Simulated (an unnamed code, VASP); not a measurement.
# Co (Co(0001)): VASP beside the unnamed code, part 2 of 2

Aim: how closely do two programs agree when they are given the same cell, functional and k mesh?

VASP 6.6.1 and the unnamed code.

So far: Starting point; VASP: single point, PBE.

## (3) the unnamed code: single point, PBE

Level of this step: the unnamed code beside VASP: Kohn-Sham DFT, plane waves, PBE (unnamed code).

The unnamed code runs on its default PAW (the set named soft_2) files.

The same cell, functional, mesh and smearing now go to the unnamed code, which takes its cutoff from its data sets.

Contents of input.yaml:

```yaml
crystal:
  lattice:
    - [2.4892217854, 0.0, 0.0]
    - [1.2446108927, 2.1557293018, 0.0]
    - [0.0, 0.0, 21.0421269404]
  atoms:
    - { symbol: Co, position: [0.66666667, 0.66666667, 0.35642785], spin: 2.0 }
    - { symbol: Co, position: [0.0, 0.0, 0.45214262], spin: 2.0 }
    - { symbol: Co, position: [0.66666667, 0.66666667, 0.5499670084], spin: 2.0 }
    - { symbol: Co, position: [0.0, 0.0, 0.6422816307], spin: 2.0 }
hamiltonian:
  xc: pbe
  pseudopotentials: { kind: paw }
magnetization:
  spin_polarized: true
kpoints:
  mp_grid: { grid: [12, 12, 1] }
scf:
  occupations: { method: methfessel_paxton, width: 0.15 }
  n_extra_bands: 11
efield:
  axis: 3
  dipole_correction: true
  ramp_width: 0.04
output:
  forces: true
  eigenvalues: true
```

Command:

```bash
$ dft run input.yaml --threads 8 --pin off --max-ram 18432MiB --backend cpu --events-out ev --progress --plain --runs-dir out
```

Numbers of over 12 decimals in the logs are rounded to 6 here.

What it wrote:

```text
Warning: the band count 45 (scf.n_extra_bands) hosts the net moment |M| = 8.0000 μB (N_el = 68) but caps the reachable moment at 2·n_bands − N_el = 22.0000 μB, below the 46 bands that the automatic rule leaves for it — a moment growing past the seed, or the majority channel's smearing tail, pins there with fewer empty majority states than that count leaves; raise or omit scf.n_extra_bands unless the cap is intended
scf.n_extra_bands = 11 over 34 filled bands (N_el = 68.0): the run solves 45 bands
Engine: dft, aarch64-unknown-linux-gnu
Pseudopotentials: kind: paw
Pseudopotential: Co, paw, valence charge 17, recommended cutoff 420 eV (normal), Co.paw
Functional definition: PBE
  parameter kappa = 0.804
  parameter beta = 0.066725
  exchange = pbe_x(kappa = kappa, mu = beta*pi^2/3)
  correlation = pbe_c(beta = beta)
Crystal: 4 atoms, lattice volume = 112.914 Å³
Basis set: ecut = 420 eV, 2105 PW (Γ), exchange–correlation on 36×36×288 points (8 copies of the dense FFT grid, shifted against one another)
Bands: 45, of which v1, the nominal top of the filled ones, is band 34 counted from 1 (33 counted from 0)
Symmetry: 6 space group operations
k-points: 19 of 144 (time reversal used)
Non-local potential: Co, projectors of the file, l = 0: 3, l = 1: 2, l = 2: 3, l = 3: 1
PAW form: soft (Blöchl's): semilocal exchange-correlation on the pseudo side does not see the compensation charge
PAW one-centre angular grid: Co, 590 points (default); XC on 64 Gauss nodes
Initial density: superposition of atomic densities (neutral atoms: chi_scale 0, normalization atom)
Starting moments: Σ|m| = 8 μB on 4 of 4 sites
Initial wavefunctions: pseudopotential atomic-orbital guess
Functional: x = pbe(κ = 0.804, μ = 0.219515), c = pbe(β = 0.066725)
SCF iter   1: F=—  HF=-20501.374022 eV  |F-HF|=—  |Δ(HF+E_count)|=         —  Δρ=4.30e-2 (↑2.18e-2 ↓4.30e-2)  dr2=5.87e0  dr2_m=2.87e-1  M=7.258 μB ∫|m|=7.504 μB  β_m=1.00  ethr=3.10e-3  p=-0.000 e·Å  D=-3.98e-6 V/Å  ΔV_dip=0.00 eV  dr2_dipole=3.87e-3  V_vac-E_F(+/−)=7.45/7.45 eV  ⟨swp⟩=10.8  Hψ=8975  notcnv=0  defer=13
Mixer restart at iter 1: flushing history
efield: sawtooth ramp at fractional position 0.9794 (placed from the atoms, in the widest stretch of the axis that holds none; the zero of the levels goes with the place), width 0.0400; the density the first Hamiltonian is built on has a dipole p = -0.000 e·Å; the dipole correction subtracts the counter field D = -3.98e-6 V/Å, which shifts the + side's vacuum level by +0.00 eV against the − side's; the planar-averaged density in the ramp window peaks in size at 8.1e-6 e/Å³
preconditioner: auto → LDOS  [metal: Δε(μ)=0.029 eV  Ē_g=7.162 eV  σ=0.150 eV  W_gap=0.11  n_scr=16 (ndim 8)  ℏωp=21.0 eV  f_vac=0.549  D(μ)=3.34/eV (n_scr^D=14)]
spin=Collinear: LDOS preconditioning applied to the charge; magnetization (m = ρ↑ − ρ↓) channel mixes plain (no charge-response kernel on spin).
SCF iter   2: F=—  HF=-20500.666766 eV  |F-HF|=—  |Δ(HF+E_count)|=   7.07e-1  Δρ=1.36e-2 (↑1.36e-2 ↓7.56e-3)  dr2=5.72e-1  dr2_m=6.84e-2  M=7.155 μB ∫|m|=7.721 μB  β_m=0.32  ethr=3.10e-3  p=0.001 e·Å  D=1.68e-3 V/Å  ΔV_dip=-0.04 eV  dr2_dipole=7.75e-5  V_vac-E_F(+/−)=6.61/6.65 eV  ⟨swp⟩=2.4  Hψ=2991  notcnv=0  defer=121
density mixer auto → msr1: a metal under ldos (density of states about μ 2.84 of a free-electron gas's, 16 screened modes)
SCF iter   3: F=—  HF=-20501.846466 eV  |F-HF|=—  |Δ(HF+E_count)|=    1.18e0  Δρ=7.22e-3 (↑7.22e-3 ↓6.39e-3)  dr2=1.36e-1  dr2_m=3.22e-2  M=7.091 μB ∫|m|=7.690 μB  β_m=0.46  ethr=8.41e-4  p=0.001 e·Å  D=2.14e-3 V/Å  ΔV_dip=-0.04 eV  dr2_dipole=1.78e-5  V_vac-E_F(+/−)=6.03/6.08 eV  ⟨swp⟩=2.2  Hψ=2695  notcnv=0  defer=122
SCF iter   4: F=—  HF=-20502.873532 eV  |F-HF|=—  |Δ(HF+E_count)|=    1.03e0  Δρ=5.74e-3 (↑3.91e-3 ↓5.74e-3)  dr2=5.94e-2  dr2_m=1.08e-2  M=6.980 μB ∫|m|=7.600 μB  β_m=0.66  ethr=1.99e-4  p=0.001 e·Å  D=1.50e-3 V/Å  ΔV_dip=-0.03 eV  dr2_dipole=1.84e-4  V_vac-E_F(+/−)=5.40/5.43 eV  ⟨swp⟩=2.4  Hψ=2991  notcnv=0  defer=124
SCF iter   5: F=—  HF=-20503.154931 eV  |F-HF|=—  |Δ(HF+E_count)|=   2.81e-1  Δρ=3.23e-3 (↑1.42e-3 ↓3.23e-3)  dr2=1.44e-2  dr2_m=2.98e-3  M=6.882 μB ∫|m|=7.502 μB  β_m=0.83  ethr=8.73e-5  p=0.002 e·Å  D=2.65e-3 V/Å  ΔV_dip=-0.06 eV  dr2_dipole=2.17e-4  V_vac-E_F(+/−)=5.08/5.14 eV  ⟨swp⟩=2.1  Hψ=3377  notcnv=0  defer=130
SCF iter   6: F=—  HF=-20503.186039 eV  |F-HF|=—  |Δ(HF+E_count)|=   3.11e-2  Δρ=2.19e-3 (↑2.19e-3 ↓1.24e-3)  dr2=1.78e-2  dr2_m=6.48e-4  M=6.847 μB ∫|m|=7.483 μB  β_m=0.66  ethr=2.12e-5  p=0.000 e·Å  D=7.60e-4 V/Å  ΔV_dip=-0.02 eV  dr2_dipole=1.25e-3  V_vac-E_F(+/−)=5.00/5.02 eV  ⟨swp⟩=3.0  Hψ=3739  notcnv=0  defer=129
SCF iter   7: F=—  HF=-20503.182732 eV  |F-HF|=—  |Δ(HF+E_count)|=   3.31e-3  Δρ=6.64e-4 (↑5.06e-4 ↓6.64e-4)  dr2=9.34e-4  dr2_m=8.78e-5  M=6.829 μB ∫|m|=7.471 μB  β_m=0.61  ethr=2.12e-5  p=0.002 e·Å  D=2.61e-3 V/Å  ΔV_dip=-0.06 eV  dr2_dipole=5.01e-5  V_vac-E_F(+/−)=4.97/5.03 eV  ⟨swp⟩=2.2  Hψ=2625  notcnv=0  defer=129
SCF iter   8: F=—  HF=-20503.182910 eV  |F-HF|=—  |Δ(HF+E_count)|=   1.77e-4  Δρ=2.20e-4 (↑2.02e-4 ↓2.20e-4)  dr2=3.27e-5  dr2_m=3.69e-5  M=6.822 μB ∫|m|=7.469 μB  β_m=0.80  ethr=1.37e-6  p=0.001 e·Å  D=2.39e-3 V/Å  ΔV_dip=-0.05 eV  dr2_dipole=2.78e-6  V_vac-E_F(+/−)=4.95/5.00 eV  ⟨swp⟩=2.8  Hψ=2901  notcnv=0  defer=130
SCF iter   9: F=—  HF=-20503.164688 eV  |F-HF|=—  |Δ(HF+E_count)|=         —  Δρ=1.17e-3 (↑6.53e-4 ↓1.17e-3)  dr2=8.04e-4  dr2_m=6.65e-4  M=6.857 μB ∫|m|=7.500 μB  β_m=0.80  ethr=4.80e-8  p=0.002 e·Å  D=2.54e-3 V/Å  ΔV_dip=-0.05 eV  dr2_dipole=1.39e-5  V_vac-E_F(+/−)=4.93/4.99 eV  ⟨swp⟩=2.9  Hψ=3390  notcnv=0  defer=130
[...]
iteration 9: the input's own smearing fills from here on; a Gaussian of 0.15 eV has filled iterations ahead of it
[...]
SCF iter  16: F=—  HF=-20503.164743 eV  |F-HF|=—  |Δ(HF+E_count)|=   3.00e-8  S|Δr|=    0.00e0  Δρ=1.61e-5 (↑7.62e-6 ↓1.61e-5)  dr2=3.12e-7  dr2_m=4.91e-8  M=6.863 μB ∫|m|=7.510 μB  β_m=0.61  ethr=1.98e-9  p=0.002 e·Å  D=2.73e-3 V/Å  ΔV_dip=-0.06 eV  dr2_dipole=1.47e-9  V_vac-E_F(+/−)=4.93/4.99 eV  ⟨swp⟩=2.5  Hψ=2695  notcnv=0  defer=130
SCF iter  17: F=—  HF=-20503.164743 eV  |F-HF|=—  |Δ(HF+E_count)|=   1.51e-8  S|Δr|=    0.00e0  Δρ=8.85e-6 (↑2.50e-6 ↓8.85e-6)  dr2=1.35e-7  dr2_m=1.25e-8  M=6.863 μB ∫|m|=7.510 μB  β_m=0.50  ethr=4.59e-10  p=0.002 e·Å  D=2.72e-3 V/Å  ΔV_dip=-0.06 eV  dr2_dipole=1.98e-9  V_vac-E_F(+/−)=4.93/4.99 eV  ⟨swp⟩=2.1  Hψ=2245  notcnv=0  defer=130
iter 18 met the thresholds in force, and the SCF goes on: an eigenvalue changes by 7.87 meV, over its tolerance of 0.50 meV (output.eigenvalues, Limitations)
SCF iter  18: F=-20503.164743 eV  HF=-20503.164743 eV  |F-HF|=5.32e-8  |Δ(HF+E_count)|=   3.06e-8  S|Δr|=    0.00e0  Δρ=2.95e-6 (↑2.08e-6 ↓2.95e-6)  dr2=2.67e-8  dr2_m=3.60e-10  M=6.863 μB ∫|m|=7.510 μB  β_m=0.46  ethr=1.47e-10  p=0.002 e·Å  D=2.72e-3 V/Å  ΔV_dip=-0.06 eV  dr2_dipole=2.23e-10  V_vac-E_F(+/−)=4.93/4.99 eV  ⟨swp⟩=12.7  Hψ=7933  notcnv=0
iter 19 met the thresholds in force, and the SCF goes on: an eigenvalue changes by 6.31 meV, over its tolerance of 0.50 meV (output.eigenvalues, Limitations)
SCF iter  19: F=-20503.164744 eV  HF=-20503.164743 eV  |F-HF|=3.01e-8  |Δ(HF+E_count)|=   4.52e-8  S|Δr|=    0.00e0  Δρ=1.19e-6 (↑1.19e-6 ↓8.98e-7)  dr2=2.44e-9  dr2_m=4.41e-10  M=6.863 μB ∫|m|=7.510 μB  β_m=1.00  ethr=3.93e-11  p=0.002 e·Å  D=2.72e-3 V/Å  ΔV_dip=-0.06 eV  dr2_dipole=8.89e-11  V_vac-E_F(+/−)=4.93/4.99 eV  ⟨swp⟩=4.1  Hψ=5223  notcnv=0
Mixer restart at iter 19: flushing history
SCF iter  20: F=-20503.164736 eV  HF=-20503.164744 eV  |F-HF|=7.19e-6  |Δ(HF+E_count)|=   1.37e-7  S|Δr|=    0.00e0  Δρ=3.76e-5 (↑8.37e-6 ↓3.76e-5)  dr2=6.20e-6  dr2_m=2.27e-7  M=6.863 μB ∫|m|=7.510 μB  β_m=1.00  ethr=3.58e-12  p=0.002 e·Å  D=2.74e-3 V/Å  ΔV_dip=-0.06 eV  dr2_dipole=1.20e-6  V_vac-E_F(+/−)=4.93/4.99 eV  ⟨swp⟩=3.0  Hψ=3544  notcnv=0  κ⁻¹=1.0e0(r=1)
SCF iter  21: F=-20503.164740 eV  HF=-20503.164744 eV  |F-HF|=3.17e-6  |Δ(HF+E_count)|=   7.26e-8  S|Δr|=    0.00e0  Δρ=2.07e-5 (↑4.66e-6 ↓2.07e-5)  dr2=2.41e-6  dr2_m=6.95e-8  M=6.863 μB ∫|m|=7.510 μB  β_m=1.00  ethr=3.58e-12  p=0.002 e·Å  D=2.71e-3 V/Å  ΔV_dip=-0.06 eV  dr2_dipole=8.34e-7  V_vac-E_F(+/−)=4.93/4.99 eV  ⟨swp⟩=2.9  Hψ=3182  notcnv=0  κ⁻¹=4.9e-2(r=2)
SCF iter  22: F=-20503.164743 eV  HF=-20503.164744 eV  |F-HF|=2.59e-8  |Δ(HF+E_count)|=   3.01e-8  S|Δr|=    0.00e0  Δρ=3.86e-6 (↑1.43e-6 ↓3.86e-6)  dr2=2.73e-8  dr2_m=1.74e-9  M=6.863 μB ∫|m|=7.510 μB  ethr=3.58e-12  p=0.002 e·Å  D=2.73e-3 V/Å  ΔV_dip=-0.06 eV  dr2_dipole=1.31e-9  V_vac-E_F(+/−)=4.93/4.99 eV  ⟨swp⟩=4.2  Hψ=5186  notcnv=0
SCF 1 converged in 22 iterations: F = -20503.164743 eV  dr2 = 2.73e-8
  greatest PAW one-centre occupation: 1.001 electrons in one spin orbital (limit 2), on the Co atom at site 3 (counted from 0), in its partial waves of l = 1
this state was not tested for a lower state beside it, because cold or Methfessel-Paxton smearing, or corrected tetrahedra, fill the levels in a way that the test cannot read (fill_not_monotonic; see scf.lower_state_search)
SCF converged after 22 iterations
an eigenvalue changed by more than its tolerance at an iteration that met the thresholds in force, so the SCF went on 2 times, its first undamped step at iteration 19: the last check found none over its tolerance
Magnetization: 6.8630 μB (37.4315 up, 30.5685 down)
Absolute magnetization: 7.5124 μB (∫|ρ↑−ρ↓|, with the PAW one-centre terms)
Spin contamination: 0.1357 ħ² per cell (⟨S²⟩ above its minimum at these occupations)
Per-site moments (μB) at R_I (Å): [(1.811082, 1.020617), (1.768182, 1.020617), (1.758230, 0.996740), (1.792736, 0.996740)]
Free energy (F): -20503.164743 eV
Harris-Foulkes:  -20503.164744 eV  (|F-HF|=2.59e-8)
Internal energy: -20503.168635 eV  (E = F + TS)
E sigma→0 (E₀):  -20503.165716 eV
Entropy (-TS):   0.003892 eV (0.973 meV/atom)
Fermi energy:    4.254503 eV
Step filling:    the computed levels leave a gap of 0.0061 eV = 0.0 smearing widths at the electron count; against every level under it full and every level over it empty, smearing changes F+E_penalty+E_count by -0.193 meV and its σ→0 estimate by -1.166 meV
Dipole field:    D = 0.002790 V/Å  (p = 0.001741 e·Å, saw-weighted, corrected)
Work function:   Φ+ = 4.9338 eV   Φ− = 4.9925 eV
Levels:          The Fermi level and band energies are counted from a zero that moves with the ramp; work functions are not
--- Per-component energies (eV) ---
  E_band       = -1957.273914
  E_kinetic    = 1810.892953
  E_local      = -118744.290058  (includes V_loc(G=0)·N_el)
  E_nonlocal   = 1820.649374
  E_hartree    = 57965.670729
  E_xc         = -633.127667
  E_vxc        = -816.734061  (∫ρ·V_xc dr)
  E_paw        = -6063.499169  (= ΣΔE_a)
  E_vpaw       = -1959.130742  (= ΣTr[D̂ρ^β])
  E_aug_tail   = 0.000348  (compensation charges beyond the density's cutoff)
  E_efield     = 0.000002  (sawtooth field / dipole correction)
  E_vefield    = -0.003389  (∫n·V_field dr)
  E_ewald      = 43340.534852
  E_smearing   = 0.003892  (= −TS)
  E_closure    = -0.000000  (closes the sum)
  Σ components = -20503.164743   (vs F -20503.164743, Δ=0.00e0)
--- Forces (eV/Å), atoms counted from 1 ---
  atom   1  Co     0.00000000     0.00000000     0.39648828
  atom   2  Co    -0.00000000     0.00000000    -0.46211356
  atom   3  Co    -0.00000000     0.00000000     0.02018464
  atom   4  Co     0.00000000    -0.00000000     0.04542065
  max |Σ_I F_I| component: 2.00e-5 eV/Å
--- Band table (eV; the first three rows and the last of 38) ---
  k-point 0 ↑: bands = [... 30 lower, 1.8463, 2.3979, 2.3979, 2.7877, 2.7877, 3.1792, 3.1792, 3.2957, ... 7 higher]
  k-point 1 ↑: bands = [... 30 lower, 1.9403, 2.2999, 2.3660, 2.6527, 2.7654, 2.7968, 3.0402, 3.1783, ... 7 higher]
  k-point 2 ↑: bands = [... 30 lower, 2.0511, 2.1958, 2.2845, 2.4065, 2.7013, 2.7350, 3.1737, 3.3522, ... 7 higher]
  k-point 18 ↓: bands = [... 30 lower, 4.4010, 5.0180, 5.0200, 5.0811, 5.2014, 5.2342, 9.9225, 10.3346, ... 7 higher]
```

Elapsed: 13 s, on 8 threads of Arm Neoverse N1, shared host; peak memory 0.55 GiB; 89 s of CPU time.

## (4) Comparison

Known differences besides the PAW data sets themselves: the data sets hold 68 valence electrons in the unnamed code (default PAW (the set named soft_2) files) and 36 in VASP; the cutoff is 420 eV in the unnamed code and 440 eV in VASP (PREC = Normal); site moments are counted in spheres of each program's own size. Total energies have different zeros and are not compared.

Compared:

| quantity | unnamed code | VASP | difference |
| --- | --- | --- | --- |
| total moment (μB) | 6.86 | 6.80 | +0.07 |
| moment on Co1 (μB) | 1.81 | 1.75 | +0.07 |
| moment on Co4 (μB) | 1.79 | 1.73 | +0.06 |
| moment on Co2 (μB) | 1.77 | 1.70 | +0.06 |
| moment on Co3 (μB) | 1.76 | 1.69 | +0.07 |
| work function, lower of the two faces (eV) | 4.93 | 4.91 | +0.02 |
| work function, higher of the two faces (eV) | 4.99 | 4.97 | +0.02 |

Forces (eV/Å; atoms numbered as in POSCAR):

| atom | unnamed code x, y, z | VASP x, y, z |
| --- | --- | --- |
| Co1 | 0.000, 0.000, 0.396 | 0.000, 0.000, 0.414 |
| Co2 | 0.000, 0.000, -0.462 | 0.000, 0.000, -0.450 |
| Co3 | 0.000, 0.000, 0.020 | 0.000, 0.000, 0.018 |
| Co4 | 0.000, 0.000, 0.045 | 0.000, 0.000, 0.018 |

The forces differ by 10 meV/Å r.m.s., which is 5.7 % of the r.m.s. force of 0.18 eV/Å (both taken over all components, held atoms included).

## (5) Outcome

```
r.m.s. force difference (single point, PBE) : 10 meV/Å
```

**Reading.** The r.m.s. force difference is 10 meV/Å (single point, PBE), within the 12 meV/Å picked in this series as the mark of a large difference. Differences of this kind measure data sets and numerical settings, not the functional's error against experiment.

[Lines on the potential files, build, host, timing and source positions are cut from VASP's logs without a mark.]

[Logs are printed without paths, hosts, clocks, repeated set-up lines and the standing remarks that a program may print on its own settings, such as how far it seeks lower states.]

[Hosts, paths, dates, database ids (printed as entryN), source tags and the programs' standing remarks are cut or masked in the printed files.]
